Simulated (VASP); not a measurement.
# Li (Im-3m) in VASP: molecular dynamics with PBE+D3(BJ)

Aim: the molecular dynamics of Li with PBE+D3(BJ).

All numbers are computed with VASP 6.6.1; they aren't measurements. Logs are shortened: lines on timing, memory, paths and dates and some standing lists are left out, and cuts for length are marked.

**1. The cell of the first run**

It takes space group Im-3m (No. 229, cubic). Conventional cell: a = 3.490 Å, b = 3.490 Å, c = 3.490 Å, α = 90.00°, β = 90.00°, γ = 90.00°. Within 4.0 Å of Li (site symmetry m-3m) lie 14 Li at 3.02 to 3.49 Å.

**2. Molecular dynamics, PBE+D3(BJ)**

The input, INCAR:

```
ALGO = Normal ; EDIFF = 1E-5
ENCUT = 550 ; GGA = PE
GGA_COMPAT = False ; IBRION = 0
ISIF = 2 ; ISMEAR = -1
ISYM = 0 ; IVDW = 12
LANGEVIN_GAMMA = 5 ; LASPH = True
LCHARG = False ; LREAL = False
LWAVE = False ; MAXMIX = 40
MDALGO = 3 ; NBANDS = 38
NELM = 120 ; NELMIN = 4
NSW = 40 ; POTIM = 1.0
PREC = Normal ; RANDOM_SEED = 630118 0 0
SIGMA = 0.002 ; TEBEG = 1300.0
TEEND = 1300.0
```

The input, KPOINTS:

```
k-points
0
Gamma
  2 2 2
```

The input, POSCAR:

```
Li
1.0
    6.9800000000      0.0000000000      0.0000000000
    0.0000000000      6.9800000000      0.0000000000
    0.0000000000      0.0000000000      6.9800000000
Li
16
Direct
    0.0000000000      0.0000000000      0.0000000000
    0.5000000000      0.0000000000      0.0000000000
    0.0000000000      0.5000000000      0.0000000000
    0.0000000000      0.0000000000      0.5000000000
    0.2500000000      0.2500000000      0.2500000000
    0.5000000000      0.5000000000      0.0000000000
    0.5000000000      0.0000000000      0.5000000000
    0.7500000000      0.2500000000      0.2500000000
    0.0000000000      0.5000000000      0.5000000000
    0.2500000000      0.7500000000      0.2500000000
    0.2500000000      0.2500000000      0.7500000000
    0.5000000000      0.5000000000      0.5000000000
    0.7500000000      0.7500000000      0.2500000000
    0.7500000000      0.2500000000      0.7500000000
    0.2500000000      0.7500000000      0.7500000000
    0.7500000000      0.7500000000      0.7500000000
```

Potentials or basis: VASP PAW PBE potentials, release 64 (Li_sv).

Started as:

```sh
$ cat potpaw_PBE.64/Li_sv/POTCAR > POTCAR
$ mpirun -np 1 vasp_std > vasp.out
```

OUTCAR:

```text
EDIFF = 1E-5
   ENCUT = 550
   GGA = PE
   IBRION = 0
   ISIF = 2
   ISMEAR = -1
   ISYM = 0
   IVDW = 12
   LASPH = True
   LREAL = False
   NELM = 120
   NELMIN = 4
   NSW = 40
   POTIM = 1.0
   PREC = Normal
   TEBEG = 1300.0
 IVDW          = 12

 ion  position               nearest neighbor table
   1  0.000  0.000  0.000-
   2  0.500  0.000  0.000-
   3  0.000  0.500  0.000-
   4  0.000  0.000  0.500-
   5  0.250  0.250  0.250-
   6  0.500  0.500  0.000-
[... 8 lines left out ...]
  15  0.250  0.750  0.750-
  16  0.750  0.750  0.750-

IMPORTANT INFORMATION: All symmetrisations will be switched off!
NOSYMM: (Re-)initialisation of all symmetry stuff for point group C_1.

----------------------------------------------------------------------------------------

                                     Primitive cell

  volume of cell :     340.0684

  direct lattice vectors                    reciprocal lattice vectors
     6.980000000  0.000000000  0.000000000     0.143266476  0.000000000  0.000000000
     0.000000000  6.980000000  0.000000000     0.000000000  0.143266476  0.000000000
     0.000000000  0.000000000  6.980000000     0.000000000  0.000000000  0.143266476

  length of vectors
     6.980000000  6.980000000  6.980000000     0.143266476  0.143266476  0.143266476

  position of ions in fractional coordinates (direct lattice)
     0.000000000  0.000000000  0.000000000
     0.500000000  0.000000000  0.000000000
     0.000000000  0.500000000  0.000000000
     0.000000000  0.000000000  0.500000000
     0.250000000  0.250000000  0.250000000
     0.500000000  0.500000000  0.000000000
[... 8 lines left out ...]
     0.250000000  0.750000000  0.750000000
     0.750000000  0.750000000  0.750000000

  ion indices of the primitive-cell ions
   primitive index   ion index
                 1           1
                 2           2
                 3           3
                 4           4
                 5           5
                 6           6
[... 8 lines left out ...]
                15          15
                16          16

----------------------------------------------------------------------------------------

 KPOINTS: k-points

Automatic generation of k-mesh.
 Grid dimensions read from file:
 generate k-points for:    2    2    2

 Generating k-lattice:

  Cartesian coordinates                     Fractional coordinates (reciprocal lattice)
     0.071633238  0.000000000  0.000000000     0.500000000  0.000000000  0.000000000
     0.000000000  0.071633238  0.000000000     0.000000000  0.500000000  0.000000000
     0.000000000  0.000000000  0.071633238     0.000000000  0.000000000  0.500000000

  Length of vectors
     0.071633238  0.071633238  0.071633238

  Shift w.r.t. Gamma in fractional coordinates (k-lattice)
     0.000000000  0.000000000  0.000000000

 Subroutine IBZKPT returns following result:
 ===========================================

 Found      8 irreducible k-points:

 Following reciprocal coordinates:
            Coordinates               Weight
  0.000000  0.000000  0.000000      1.000000
  0.500000  0.000000  0.000000      1.000000
  0.000000  0.500000  0.000000      1.000000
  0.000000  0.000000  0.500000      1.000000
  0.500000  0.500000  0.000000      1.000000
  0.000000  0.500000  0.500000      1.000000
  0.500000  0.000000  0.500000      1.000000
  0.500000  0.500000  0.500000      1.000000
   k-points           NKPTS =      8   k-points in BZ     NKDIM =      8   number of bands    NBANDS=     38
   number of dos      NEDOS =    301   number of ions     NIONS =     16
   total plane-waves  NPLWV =  64000
   dimension x,y,z NGX =    40 NGY =   40 NGZ =   40
   dimension x,y,z NGXF=    80 NGYF=   80 NGZF=   80
   ions per type =              16
   NGX,Y,Z   is equivalent  to a cutoff of   9.53,  9.53,  9.53 a.u.
   NGXF,Y,Z  is equivalent  to a cutoff of  19.05, 19.05, 19.05 a.u.
 SYSTEM =  unknown system
   PREC   = normal    normal or accurate (medium, high low for compatibility)
   ISTART =      0    job   : 0-new  1-cont  2-samecut
   ICHARG =      2    charge: 1-file 2-atom 10-const
   ISPIN  =      1    spin polarized calculation?
   LNONCOLLINEAR =      F non collinear calculations
   LSORBIT =      F    spin-orbit coupling
   LASPH  =      T    aspherical Exc in radial PAW
   ENCUT  =  550.0 eV  40.42 Ry    6.36 a.u.  13.35 13.35 13.35*2*pi/ulx,y,z
   NELM   =    120;   NELMIN=  4; NELMDL= -5     # of ELM steps
   EDIFF  = 0.1E-04   stopping-criterion for ELM
   LREAL  =      F    real-space projection
   EDIFFG = 0.1E-03   stopping-criterion for IOM
   NSW    =     40    number of steps for IOM
   IBRION =      0    ionic relax: 0-MD 1-quasi-New 2-CG
   NFREE  =      0    steps in history (QN), initial steepest desc. (CG)
   ISIF   =      2    stress and relaxation
   ISYM   =      0    0-nonsym 1-usesym 2-fastsym
   POTIM  = 1.0000    time-step for ionic-motion
   TEBEG  = 1300.0;   TEEND  =1300.0 temperature during run
   PSTRESS=    0.0 pullay stress
   NELECT =      48.0000    total number of electrons
   NUPDOWN=      -1.0000    fix difference up-down
   EMIN   =  10.00;   EMAX   =-10.00  energy-range for DOS
   EFERMI =   0.00;   METHOD = LEGACY
   ISMEAR =    -1;   SIGMA  =   0.00  broadening in eV -4-tet -1-fermi 0-gaus
   EFERMI_NEDOS =   21; number of points for ismear=-14 and -15
   IALGO  =     38    algorithm
   IMIX   =      4    mixing-type and parameters
     AMIX     =   0.40;   BMIX     =  1.00
     AMIX_MAG =   1.60;   BMIX_MAG =  1.00
  volume/ion in A,a.u.               =      21.25       143.43
  Fermi-wavevector in a.u.,A,eV,Ry     =   0.852380  1.610764  9.885331  0.726551
  Thomas-Fermi vector in A             =   1.968659
   LORBIT       =      0    0 simple, 1 ext, 2 COOP (PROOUT), +10 PAW based schemes
   GGA     = PE    functional components
   LHFCALC =     F    Hartree Fock is set to
   AEXX    =    0.0000 exact exchange contribution
   IVDW    =    12    specifies the selected vdW correction
   LEPSILON=     F    determine dielectric tensor
   LRPA    =     F    only Hartree local field effects (RPA)
 molecular dynamics for ions
 non-spin polarized calculation
  energy-cutoff  :      550.00
  volume of cell :      340.07
 maximum number of plane-waves:      9972
   NGX = 27   NGY = 27   NGZ = 27

--------------------------------------- Ionic step        1  -------------------------------------------

 number of electron      48.0000840 magnetization

 Free energy of the ion-electron system (eV)
  ---------------------------------------------------
  ext. energy  EPLUGINS =         0.00000000
  ---------------------------------------------------
  free energy    TOTEN  =       -29.87425314 eV

  energy without entropy =      -29.86701050  energy(sigma->0) =      -29.87063182

------------------------ aborting loop because EDIFF is reached ----------------------------------------

 Edisp (eV)   -2.58243

 E8    (eV) :    -1.0773

  FORCE on cell =-STRESS in cart. coord.  units (eV):
  Direction    XX          YY          ZZ          XY          YZ          ZX
  --------------------------------------------------------------------------------------
  -------------------------------------------------------------------------------------
  Total      -3.57990    -3.59045    -3.58066    -0.00068     0.00035     0.00048
  in kB     -16.86611   -16.91582   -16.86972    -0.00320     0.00164     0.00225
  external pressure =      -16.88 kB  Pullay stress =        0.00 kB

 VOLUME and BASIS-vectors are now :
 -----------------------------------------------------------------------------
  energy-cutoff  :      550.00
  volume of cell :      340.07
      direct lattice vectors                 reciprocal lattice vectors
     6.980000000  0.000000000  0.000000000     0.143266476  0.000000000  0.000000000
     0.000000000  6.980000000  0.000000000     0.000000000  0.143266476  0.000000000
     0.000000000  0.000000000  6.980000000     0.000000000  0.000000000  0.143266476
[... 154 lines left out ...]
  energy  without entropy=      -32.4621779365  energy(sigma->0) =      -32.46320693

  ENERGY OF THE ELECTRON-ION-THERMOSTAT SYSTEM (eV)
  ---------------------------------------------------
% ion-electron   TOTEN  =       -32.464236  see above
  kinetic energy EKIN   =         2.868931
  kin. lattice  EKIN_LAT=         0.000000  (temperature 1387.18 K)
  nose potential ES     =         0.000000
  nose kinetic   EPS    =         0.000000
  ---------------------------------------------------
  total energy   ETOTAL =       -29.595305 eV

[... ionic steps 4 to 37 ...]

--------------------------------------- Ionic step       38  -------------------------------------------

 number of electron      48.0000102 magnetization

------------------------ aborting loop because EDIFF is reached ----------------------------------------

 Edisp (eV)   -2.58015

 E8    (eV) :    -1.0775

  FORCE on cell =-STRESS in cart. coord.  units (eV):
  Direction    XX          YY          ZZ          XY          YZ          ZX
  --------------------------------------------------------------------------------------
  -------------------------------------------------------------------------------------
  Total      -1.35227    -1.97576    -0.97305     0.34521    -0.77157    -1.26388
  in kB      -6.37100    -9.30846    -4.58436     1.62640    -3.63512    -5.95456
  external pressure =       -6.75 kB  Pullay stress =        0.00 kB
[... 101 lines left out ...]
  ENERGY OF THE ELECTRON-ION-THERMOSTAT SYSTEM (eV)
  ---------------------------------------------------
% ion-electron   TOTEN  =       -30.552660  see above
  kinetic energy EKIN   =         1.855189
  kin. lattice  EKIN_LAT=         0.000000  (temperature  897.02 K)
  nose potential ES     =         0.000000
  nose kinetic   EPS    =         0.000000
  ---------------------------------------------------
  total energy   ETOTAL =       -28.697471 eV

--------------------------------------- Ionic step       40  -------------------------------------------

 number of electron      48.0000020 magnetization

 Free energy of the ion-electron system (eV)
  ---------------------------------------------------
  ext. energy  EPLUGINS =         0.00000000
  ---------------------------------------------------
  free energy    TOTEN  =       -27.97313733 eV

  energy without entropy =      -27.97280456  energy(sigma->0) =      -27.97297095

 E-fermi :   0.3007     XC(G=0):  -6.8968

 val. band max:        0.2963316458   @ k =   0.5000   0.5000   0.0000
 cond. band min:       0.3050310075   @ k =   0.5000   0.0000   0.5000
 fundamental gap:      0.0086993616
 Fermi energy:         0.3006789910

 k-point     1 :       0.0000    0.0000    0.0000
  band No.  band energies     occupation
      1     -46.5113      2.00000
      2     -46.4904      2.00000
      3     -46.4556      2.00000
      4     -46.3811      2.00000
      5     -46.3630      2.00000
      6     -46.2862      2.00000
[... 301 lines left out ...]
     35       3.3235      0.00000
     36       3.4103      0.00000
 [bands above 36 left out]

------------------------ aborting loop because EDIFF is reached ----------------------------------------

 Edisp (eV)   -2.58154

 E8    (eV) :    -1.0784

  FORCE on cell =-STRESS in cart. coord.  units (eV):
  Direction    XX          YY          ZZ          XY          YZ          ZX
  --------------------------------------------------------------------------------------
  -------------------------------------------------------------------------------------
  Total      -1.39753    -2.03286    -1.12817     0.24094    -0.79142    -1.37650
  in kB      -6.58425    -9.57750    -5.31518     1.13515    -3.72865    -6.48515
  external pressure =       -7.16 kB  Pullay stress =        0.00 kB

 VOLUME and BASIS-vectors are now :
 -----------------------------------------------------------------------------
  energy-cutoff  :      550.00
  volume of cell :      340.07
      direct lattice vectors                 reciprocal lattice vectors
     6.980000000  0.000000000  0.000000000     0.143266476  0.000000000  0.000000000
     0.000000000  6.980000000  0.000000000     0.000000000  0.143266476  0.000000000
     0.000000000  0.000000000  6.980000000     0.000000000  0.000000000  0.143266476
[... 22 lines left out ...]
  FREE ENERGIE OF THE ION-ELECTRON SYSTEM (eV)
  ---------------------------------------------------
  free  energy   TOTEN  =       -30.5546814681 eV

  energy  without entropy=      -30.5543487004  energy(sigma->0) =      -30.55451508

  ENERGY OF THE ELECTRON-ION-THERMOSTAT SYSTEM (eV)
  ---------------------------------------------------
% ion-electron   TOTEN  =       -30.554681  see above
  kinetic energy EKIN   =         1.855720
  kin. lattice  EKIN_LAT=         0.000000  (temperature  897.28 K)
  nose potential ES     =         0.000000
  nose kinetic   EPS    =         0.000000
  ---------------------------------------------------
  total energy   ETOTAL =       -28.698961 eV
```

Wall time 32 min (1 thread of Oxide Virtual Turin-like, shared host); peak memory 0.37 GiB.

Results:

| Item | Value |
| --- | --- |
| Dispersion energy per atom | -0.161 eV |

The path:
```csv
step,potential energy change (eV),largest force (eV/Å),pressure (GPa),volume (Å³),temperature (K)
1,0.0000,0.0045,-1.69,340.07,1315
2,-0.0059,0.0850,-1.70,340.07,1351
3,-0.0076,0.1001,-1.70,340.07,1387
4,0.0003,0.1359,-1.68,340.07,1410
5,0.0185,0.1898,-1.67,340.07,1431
6,0.0469,0.2443,-1.64,340.07,1422
7,0.0856,0.3064,-1.62,340.07,1392
8,0.1348,0.3717,-1.58,340.07,1366
9,0.1927,0.4326,-1.54,340.07,1335
10,0.2587,0.4909,-1.50,340.07,1303
11,0.3318,0.5483,-1.45,340.07,1232
12,0.4096,0.6013,-1.39,340.07,1192
13,0.4926,0.6519,-1.32,340.07,1169
14,0.5771,0.6995,-1.27,340.07,1115
15,0.6640,0.7458,-1.21,340.07,1091
16,0.7581,0.7920,-1.15,340.07,1065
17,0.8549,0.8348,-1.09,340.07,1016
18,0.9522,0.8751,-1.03,340.07,947
19,1.0477,0.9134,-0.97,340.07,919
20,1.1457,0.9461,-0.92,340.07,891
21,1.2357,0.9719,-0.87,340.07,822
22,1.3174,0.9988,-0.82,340.07,804
23,1.3959,1.0256,-0.78,340.07,820
24,1.4653,1.0484,-0.74,340.07,842
25,1.5269,1.0667,-0.71,340.07,870
26,1.5871,1.0801,-0.69,340.07,869
27,1.6407,1.0861,-0.66,340.07,854
28,1.6884,1.0913,-0.64,340.07,869
29,1.7313,1.0951,-0.62,340.07,904
30,1.7658,1.0915,-0.62,340.07,913
31,1.7952,1.0848,-0.62,340.07,896
32,1.8211,1.0758,-0.62,340.07,892
33,1.8439,1.0596,-0.62,340.07,870
34,1.8646,1.0356,-0.62,340.07,838
35,1.8797,1.0026,-0.62,340.07,845
36,1.8906,0.9653,-0.63,340.07,852
37,1.8969,0.9248,-0.65,340.07,876
38,1.9019,0.8783,-0.68,340.07,902
39,1.9040,0.8289,-0.69,340.07,897
40,1.9020,0.7829,-0.72,340.07,897
```

Caveat: the k points lie up to 0.45 Å⁻¹ apart; the cutoff is under 1.25 times the usual one of these potentials, so pressure, stress and relaxed cells hold a basis-set (Pulay) error.
